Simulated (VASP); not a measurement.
A 71-atom supercell of AlN (wurtzite) holds Ge on the Al site with a neighbouring N vacancy in charge state +0. It is relaxed twice, with the total moment held at 0 and at 2 μB. Calculation: PBE GGA, VASP's PBE PAW potentials (set 64) (plane waves; VASP). Numerical set-up: PREC = Normal, LREAL = Auto, ISYM = 0, EDIFF = 1E-5, 400 eV cut-off, 1×1×1 Γ-centred mesh, Gaussian smearing of 0.050 eV, potentials Al N Ge.

The supercell is sampled at Γ alone, which is coarse: total energies, pressure and levels can be off, energies of defects by several tenths of an eV.

Q: Which spin state lies lower, and by how much?

A: The state with 0 μB lies lower, by 0.61 eV.

The cell is a supercell with a defect, built from AlN (wurtzite).
